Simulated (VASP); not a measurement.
Input:

```yaml
crystal:
  lattice:
    - [1.45964, 0.84272, 4.75091]
    - [-1.45964, 0.84272, 4.75091]
    - [0.00000, -1.68544, 4.75091]
  atoms:
    - { symbol: Li, position: [0.00000, 0.00000, 0.00000] }
    - { symbol: Cr, position: [0.50000, 0.50000, 0.50000] }
    - { symbol: O, position: [0.24188, 0.24188, 0.24188] }
    - { symbol: O, position: [0.75812, 0.75812, 0.75812] }
```

The numbers are results of PBE GGA, VASP's PBE PAW potentials (set 64) (plane waves; VASP), not measurements. Run with 520 eV cut-off, 7×7×7 Γ-centred mesh, Gaussian smearing of 0.050 eV, potentials Li_sv Cr_pv O.

The run has a spin-polarised start and ends ferromagnetic (one Cr per cell, 3.0 μB); the stress is that of this state, while real LiCrO2 orders antiferromagnetically. Other spin orders were not tried in this run.

Q: Give the stress tensor in GPa (positive for a compressed cell).

A: 
```
4.96  0.00  0.00
0.00  4.96  0.00
0.00  0.00  3.66
```
The pressure is its mean diagonal, 4.53 GPa.

The structure comes from a computed database's LiCrO2 entry (R-3m); how it stands against other phases isn't given here. The cell was not relaxed at this level.
